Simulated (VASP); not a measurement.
Calculation: PBE GGA, VASP's PBE PAW potentials (set 64) (plane waves; VASP 6.6.1).

VASP ran on this input.

**POSCAR**
```
Al(111) slab
1
    2.8537174417    -0.0000000000    -0.0000000000
   -1.4268587208     2.4713918367     0.0000000000
    0.0000000000     0.0000000000    28.9275894918
Al
6
Direct
  0.3333330000   0.6666670000   0.2986310000
  0.0000000000   0.0000000000   0.3791780000
  0.6666670000   0.3333330000   0.4597260000
  0.3333330000   0.6666670000   0.5402740000
  0.0000000000   0.0000000000   0.6208220000
  0.6666670000   0.3333330000   0.7013690000
```

### INCAR
```
! general
SYSTEM  =  Al(111) slab
PREC    =  Normal
ENCUT   =  400
LREAL   =  F
LASPH   =  T

! electronic loop
EDIFF   =  1E-5
NELM    =  100
NELMIN  =  4
ALGO    =  Normal

! smearing
ISMEAR  =  1
SIGMA   =  0.1

! functional
GGA     =  PE

! ions
IBRION  =  2
NSW     =  50
ISIF    =  2
EDIFFG  =  -0.03

! output
LWAVE   =  T
LCHARG  =  F

! other
LDIPOL  =  T
IDIPOL  =  3
DIPOL   =  0.5 0.5 0.5
```

KPOINTS:
```
Automatic mesh
0
Gamma
11 11 1
0 0 0
```

POTCAR, in this order: Al (PBE.64 set). Program: vasp_std.

Output

OSZICAR:
```
       N       E                     dE             d eps       ncg     rms          rms(c)
DAV:   1     0.434656637841E+02    0.43466E+02   -0.52949E+03   416   0.832E+02
DAV:   2    -0.193564599983E+02   -0.62822E+02   -0.58560E+02   568   0.137E+02
DAV:   3    -0.223661187320E+02   -0.30097E+01   -0.29018E+01   585   0.295E+01
DAV:   4    -0.224767840975E+02   -0.11067E+00   -0.11053E+00   630   0.667E+00
DAV:   5    -0.224811901033E+02   -0.44060E-02   -0.44054E-02   702   0.124E+00    0.348E+00
DAV:   6    -0.223837956456E+02    0.97394E-01   -0.73562E+00   457   0.124E+01    0.262E+00
DAV:   7    -0.218526490173E+02    0.53115E+00   -0.39941E+00   486   0.111E+01    0.159E+00
DAV:   8    -0.217588031226E+02    0.93846E-01   -0.59281E-01   521   0.384E+00    0.447E-01
DAV:   9    -0.217507143472E+02    0.80888E-02   -0.42753E-02   548   0.134E+00    0.290E-01
DAV:  10    -0.217486791857E+02    0.20352E-02   -0.62587E-03   514   0.460E-01    0.198E-01
DAV:  11    -0.217461180968E+02    0.25611E-02   -0.19849E-03   506   0.261E-01    0.682E-02
DAV:  12    -0.217456445000E+02    0.47360E-03   -0.83055E-04   526   0.155E-01    0.456E-02
DAV:  13    -0.217461466039E+02   -0.50210E-03   -0.17449E-03   486   0.192E-01    0.401E-02
DAV:  14    -0.217462133249E+02   -0.66721E-04   -0.60935E-04   486   0.134E-01    0.144E-02
DAV:  15    -0.217465122262E+02   -0.29890E-03   -0.17757E-04   491   0.818E-02    0.127E-02
DAV:  16    -0.217466138074E+02   -0.10158E-03   -0.34364E-05   397   0.395E-02    0.750E-03
DAV:  17    -0.217466191496E+02   -0.53423E-05   -0.18978E-05   413   0.234E-02
   1 F= -.21746619E+02 E0= -.21744620E+02  d E =-.217466E+02
       N       E                     dE             d eps       ncg     rms          rms(c)
DAV:   1    -0.217471928338E+02   -0.57903E-03   -0.68392E-03   461   0.497E-01    0.250E-02
DAV:   2    -0.217471772854E+02    0.15548E-04   -0.35857E-04   474   0.138E-01    0.931E-03
DAV:   3    -0.217471845458E+02   -0.72604E-05   -0.56848E-05   490   0.481E-02    0.843E-03
DAV:   4    -0.217471855618E+02   -0.10161E-05   -0.25073E-05   380   0.321E-02
   2 F= -.21747186E+02 E0= -.21745115E+02  d E =-.566412E-03
       N       E                     dE             d eps       ncg     rms          rms(c)
DAV:   1    -0.217473676065E+02   -0.18306E-03   -0.18127E-03   446   0.258E-01    0.124E-02
DAV:   2    -0.217473632589E+02    0.43477E-05   -0.10463E-04   479   0.723E-02    0.655E-03
DAV:   3    -0.217473663865E+02   -0.31277E-05   -0.73944E-06   268   0.200E-02    0.453E-03
DAV:   4    -0.217473731160E+02   -0.67294E-05   -0.32302E-06   263   0.133E-02
   3 F= -.21747373E+02 E0= -.21745261E+02  d E =-.753966E-03
```

File OUTCAR:
```
------------------------ aborting loop because EDIFF is reached ----------------------------------------
  FORCE on cell =-STRESS in cart. coord.  units (eV):
  Direction    XX          YY          ZZ          XY          YZ          ZX
  --------------------------------------------------------------------------------------
  Total       -0.9267627     -0.9267627      0.2185294     -0.0000000      0.0000000      0.0000000
  in kB       -7.2780377     -7.2780379      1.7161513     -0.0000000      0.0000000      0.0000000
  external PRESSURE =      -4.2799748 kB  Pullay stress =       0.0000000 kB
  volume of cell :      204.02
      direct lattice vectors                 reciprocal lattice vectors
     2.853717442  0.000000000  0.000000000     0.350420117  0.202315146  0.000000000
    -1.426858721  2.471391837  0.000000000     0.000000000  0.404630292  0.000000000
     0.000000000  0.000000000 28.927589492     0.000000000  0.000000000  0.034569075
 POSITION                                       TOTAL-FORCE (eV/Angst)
 -----------------------------------------------------------------------------------
     -0.00000      1.64760      8.63635         0.000000      0.000000     -0.020344
      0.00000      0.00000     10.97171        -0.000000     -0.000000      0.008032
      1.42686      0.82380     13.29414        -0.000000      0.000000     -0.025051
     -0.00000      1.64760     15.63345        -0.000000     -0.000000      0.025051
     -0.00000      0.00000     17.95588        -0.000000      0.000000     -0.008032
      1.42686      0.82380     20.29124         0.000000      0.000000      0.020344
 -----------------------------------------------------------------------------------
    total drift:                               -0.000000      0.000000      0.000000
  FREE ENERGIE OF THE ION-ELECTRON SYSTEM (eV)
  ---------------------------------------------------
  free  energy   TOTEN  =       -21.7473731160 eV

  energy  without entropy=      -21.7410368494  energy(sigma->0) =      -21.74526103

 reached required accuracy - stopping structural energy minimisation
```
(Selected blocks of OUTCAR.)

File CONTCAR:
```
Al(111) slab
   1.00000000000000
     2.8537174417000002    0.0000000000000000    0.0000000000000000
    -1.4268587208000001    2.4713918367000001    0.0000000000000000
     0.0000000000000000    0.0000000000000000   28.9275894917999992
  Al
     6
Direct
     0.3333330000000032    0.6666669999999968    0.2985505742746770
     0.0000000000000000    0.0000000000000000    0.3792819886600578
     0.6666669999999968    0.3333330000000032    0.4595660931867214
     0.3333330000000032    0.6666669999999968    0.5404339068132786
     0.0000000000000000    0.0000000000000000    0.6207180113399422
     0.6666669999999968    0.3333330000000032    0.7014494257253230
```

The cell is a thin slab with vacuum, built from Al (fcc): (111) face.
